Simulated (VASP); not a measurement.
Level of theory: PBE GGA with D4 dispersion, VASP's PBE PAW potentials (set 64) (plane waves; VASP).

A VASP calculation is set up with these files.

### INCAR
```
SYSTEM = Ag2O
PREC = Accurate
ENCUT = 520
EDIFF = 1E-7
NELM = 100
ALGO = Normal
LREAL = .FALSE.
LASPH = .TRUE.
ISMEAR = -5
GGA = PE
IVDW = 13
LMAXMIX = 4
LWAVE = .FALSE.
LCHARG = .TRUE.
LORBIT = 11
NEDOS = 601
ISIF = 2
LEFG = .TRUE.
```

### POSCAR
```
Ag2O
4.7445870
  1.0000000689   0.0000000000   0.0000000000
  0.0000000000   1.0000000689   0.0000000000
  0.0000000000   0.0000000000   1.0000000689
Ag O
4 2
Cart
  0.7500000516   0.2500000172   0.7500000516
  0.2500000172   0.7500000516   0.7500000516
  0.7500000516   0.7500000516   0.2500000172
  0.2500000172   0.2500000172   0.2500000172
  1.0000000689   0.0000000000   0.0000000000
  0.5000000344   0.5000000344   0.5000000344
```

File KPOINTS:
```
Automatic mesh
0
Gamma
  7 7 7
0 0 0
```

POTCAR, in this order: Ag O (PBE.64 set). Program: vasp_std.

The resulting files:

### OUTCAR
```
 ion  position               nearest neighbor table
   1  0.750  0.250  0.750-   5 2.05   6 2.05   4 3.35   2 3.35   3 3.35   3 3.35   4 3.35   2 3.35
                             3 3.35   3 3.35   2 3.35   4 3.35   4 3.35   2 3.35
   2  0.250  0.750  0.750-   5 2.05   6 2.05   4 3.35   1 3.35   3 3.35   3 3.35   4 3.35   1 3.35
                             4 3.35   4 3.35   1 3.35   3 3.35   3 3.35   1 3.35
   3  0.750  0.750  0.250-   5 2.05   6 2.05   4 3.35   1 3.35   2 3.35   1 3.35   2 3.35   1 3.35
                             4 3.35   1 3.35   2 3.35   4 3.35   2 3.35   4 3.35
   4  0.250  0.250  0.250-   5 2.05   6 2.05   3 3.35   1 3.35   2 3.35   1 3.35   2 3.35   2 3.35
                             3 3.35   2 3.35   1 3.35   3 3.35   1 3.35   3 3.35
   5  0.000  0.000  0.000-   1 2.05   2 2.05   3 2.05   4 2.05
   6  0.500  0.500  0.500-   1 2.05   2 2.05   3 2.05   4 2.05
  LATTYP: Found a simple cubic cell.
 ALAT       =     4.7445873267
 Subroutine PRICEL returns:
 Original cell was already a primitive cell.
 Subroutine GETGRP returns: Found 48 space group operations
The static configuration has the point symmetry T_d .
 The point group associated with its full space group is O_h .
The dynamic configuration has the point symmetry T_d .
 Subroutine INISYM returns: Found 48 space group operations
 Subroutine IBZKPT returns following result:
 Found     20 irreducible k-points:

 Following reciprocal coordinates:
            Coordinates               Weight
  0.000000  0.000000  0.000000      1.000000
  0.142857  0.000000  0.000000      6.000000
  0.285714  0.000000  0.000000      6.000000
  0.428571  0.000000  0.000000      6.000000
  0.142857  0.142857  0.000000     12.000000
  0.285714  0.142857  0.000000     24.000000
  0.428571  0.142857  0.000000     24.000000
  0.285714  0.285714  0.000000     12.000000
  0.428571  0.285714  0.000000     24.000000
  0.428571  0.428571  0.000000     12.000000
  0.142857  0.142857  0.142857      8.000000
  0.285714  0.142857  0.142857     24.000000
  0.428571  0.142857  0.142857     24.000000
  0.285714  0.285714  0.142857     24.000000
  0.428571  0.285714  0.142857     48.000000
  0.428571  0.428571  0.142857     24.000000
  0.285714  0.285714  0.285714      8.000000
  0.428571  0.285714  0.285714     24.000000
  0.428571  0.428571  0.285714     24.000000
  0.428571  0.428571  0.428571      8.000000
   k-points           NKPTS =     20   k-points in BZ     NKDIM =     20   number of bands    NBANDS=     33
   number of dos      NEDOS =    601   number of ions     NIONS =      6
   total plane-waves  NPLWV =  46656
   dimension x,y,z NGX =    36 NGY =   36 NGZ =   36
   dimension x,y,z NGXF=    72 NGYF=   72 NGZF=   72
   ions per type =               4   2
   PREC   = accura    normal or accurate (medium, high low for compatibility)
   ISTART =      0    job   : 0-new  1-cont  2-samecut
   ICHARG =      2    charge: 1-file 2-atom 10-const
   ISPIN  =      1    spin polarized calculation?
   LNONCOLLINEAR =      F non collinear calculations
   LSORBIT =      F    spin-orbit coupling
   INIWAV =      1    electr: 0-lowe 1-rand  2-diag
   ENCUT  =  520.0 eV  38.22 Ry    6.18 a.u.   8.82  8.82  8.82*2*pi/ulx,y,z
   NELM   =    100;   NELMIN=  2; NELMDL= -5     # of ELM steps
   EDIFF  = 0.1E-06   stopping-criterion for ELM
   LREAL  =      F    real-space projection
   NLSPLINE    = F    spline interpolate recip. space projectors
   LMAXMIX     =    4 max onsite mixed and CHGCAR
   VOSKOWN=      0    Vosko Wilk Nusair interpolation
   EDIFFG = 0.1E-05   stopping-criterion for IOM
   NSW    =      0    number of steps for IOM
   NBLOCK =      1;   KBLOCK =      1    inner block; outer block
   IBRION =     -1    ionic relax: 0-MD 1-quasi-New 2-CG
   NFREE  =      0    steps in history (QN), initial steepest desc. (CG)
   ISIF   =      2    stress and relaxation
   ISYM   =      2    0-nonsym 1-usesym 2-fastsym
   TEIN   =    0.0    initial temperature
   TEBEG  =    0.0;   TEEND  =   0.0 temperature during run
   SMASS  =  -3.00    Nose mass-parameter (am)
...
```

OSZICAR:
```
       N       E                     dE             d eps       ncg     rms          rms(c)
DAV:   1     0.389052884155E+03    0.38905E+03   -0.28994E+04  1320   0.164E+03
DAV:   2    -0.138656929782E+01   -0.39044E+03   -0.37958E+03  1443   0.362E+02
DAV:   3    -0.251475832747E+02   -0.23761E+02   -0.23439E+02  1497   0.867E+01
DAV:   4    -0.255109188842E+02   -0.36334E+00   -0.36231E+00  1417   0.113E+01
DAV:   5    -0.255144024730E+02   -0.34836E-02   -0.34806E-02  1528   0.110E+00    0.213E+01
DAV:   6    -0.217183629329E+02    0.37960E+01   -0.25026E+01  1643   0.367E+01    0.124E+01
DAV:   7    -0.214346978341E+02    0.28367E+00   -0.23153E+00  1411   0.126E+01    0.896E+00
DAV:   8    -0.215501178687E+02   -0.11542E+00   -0.16157E+00  1451   0.683E+00    0.409E+00
DAV:   9    -0.214175272344E+02    0.13259E+00   -0.38750E-01  1685   0.392E+00    0.105E+00
DAV:  10    -0.214145798211E+02    0.29474E-02   -0.45920E-02  1350   0.119E+00    0.205E-01
DAV:  11    -0.214145678030E+02    0.12018E-04   -0.11183E-03  1585   0.190E-01    0.126E-01
DAV:  12    -0.214146108123E+02   -0.43009E-04   -0.16169E-04  1461   0.110E-01    0.479E-02
DAV:  13    -0.214145847109E+02    0.26101E-04   -0.11434E-04  1997   0.858E-02    0.130E-02
DAV:  14    -0.214145858407E+02   -0.11298E-05   -0.13471E-05  1344   0.227E-02    0.116E-02
DAV:  15    -0.214145851686E+02    0.67201E-06   -0.38855E-06  1489   0.119E-02    0.161E-03
DAV:  16    -0.214145850553E+02    0.11335E-06   -0.26818E-07  1063   0.451E-03    0.142E-03
DAV:  17    -0.214145851222E+02   -0.66892E-07   -0.30557E-08   703   0.177E-03
   1 F= -.23460509E+02 E0= -.23460509E+02  d E =0.000000E+00
```

### OUTCAR
```
------------------------ aborting loop because EDIFF is reached ----------------------------------------
  Edisp (eV):   -2.04592
  FORCE on cell =-STRESS in cart. coord.  units (eV):
  Direction    XX          YY          ZZ          XY          YZ          ZX
  --------------------------------------------------------------------------------------
  Total       0.05270     0.05270     0.05270    -0.00000     0.00000     0.00000
  in kB       0.79054     0.79054     0.79054    -0.00000     0.00000     0.00000
  external pressure =        0.79 kB  Pullay stress =        0.00 kB
  volume of cell :      106.81
      direct lattice vectors                 reciprocal lattice vectors
     4.744587327  0.000000000  0.000000000     0.210766486  0.000000000  0.000000000
     0.000000000  4.744587327  0.000000000     0.000000000  0.210766486  0.000000000
     0.000000000  0.000000000  4.744587327     0.000000000  0.000000000  0.210766486
  FREE ENERGIE OF THE ION-ELECTRON SYSTEM (eV)
  ---------------------------------------------------
  free  energy   TOTEN  =       -23.4605091407 eV

  energy  without entropy=      -23.4605091407  energy(sigma->0) =      -23.46050914

 total charge

# of ion       s       p       d       tot
------------------------------------------
    1        0.395   0.241   9.191   9.827
    2        0.395   0.241   9.191   9.827
    3        0.395   0.241   9.191   9.827
    4        0.395   0.241   9.191   9.827
    5        1.547   3.404   0.000   4.951
    6        1.547   3.404   0.000   4.951
--------------------------------------------------
tot          4.672   7.774  36.764  49.210

 Electric field gradients after diagonalization (V/A^2)
 (convention: |V_zz| > |V_xx| > |V_yy|)
----------------------------------------------------------------------
 ion       V_xx      V_yy      V_zz     asymmetry (V_yy - V_xx)/ V_zz
----------------------------------------------------------------------
   1      87.330    87.330  -174.660       0.000
   2      87.330    87.330  -174.660       0.000
   3      87.330    87.330  -174.660       0.000
   4      87.330    87.330  -174.660       0.000
   5      -0.000     0.000    -0.000      -1.040
   6       0.000    -0.000    -0.000       1.235
```
(Selected blocks of OUTCAR.)

The compound is Ag2O in the cuprite structure. It was relaxed first.
